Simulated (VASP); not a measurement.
VASP runs on CdF$_{2}$ (fluorite) share one base input (PBE GGA, plane waves, VASP's PBE PAW potentials (set 64)) and change the settings named in each case.

**POSCAR**
```
CdF2
3.7727780
  0.0000000000   0.7051363743   0.7090716708
  0.7099932729   0.0000000000   0.7090716708
  0.7099932729   0.7051363743   0.0000000000
Cd F
1 2
Cartesian
  0.0000000000   0.0000000000   0.0000000000
  0.3549966364   0.3525681872   0.3545358354
  1.0711455510   1.0577045615   1.0636075062
```

**KPOINTS**
```
Automatic mesh
0
Gamma
7 7 7
0 0 0
```

### INCAR
```
# general
SYSTEM   =  CdF2
PREC     =  Accurate
ENCUT    =  520
LREAL    =  F
LASPH    =  T

# electronic loop
EDIFF    =  1E-6
NELM     =  100
ALGO     =  Normal
LMAXMIX  =  4

# smearing
ISMEAR   =  0
SIGMA    =  0.05

# functional
GGA      =  PE

# ions
ISIF     =  2

# output
LWAVE    =  F
LCHARG   =  F
```

POTCAR, in this order: Cd F (PBE.64 set). Program: vasp_std.

| change | E(σ→0) (eV/atom) | irreducible k-points |
|---|---|---|
| base run | -3.6026 | 100 |
| KPOINTS 3×3×3 Γ-centred mesh | -3.5999 | 10 |
| KPOINTS 6×6×6 Γ-centred mesh | -3.6026 | 68 |
| KPOINTS 8×8×8 Γ-centred mesh | -3.6026 | 150 |
| KPOINTS 10×10×10 Γ-centred mesh | -3.6026 | 282 |
| KPOINTS 11×11×11 Γ-centred mesh | -3.6026 | 366 |
| KPOINTS 12×12×12 Γ-centred mesh | -3.6026 | 476 |

Left out are runs that ran out of time, are held back, or changed the cell or the kind of run, fixed moments of cells without a moment, rows past the twelfth, gaps on odd meshes, pressures of charged cells and columns that move by less than the noise.

The compound is CdF2 in the fluorite structure. The cell was not relaxed at this level, it is distorted from the ideal structure.
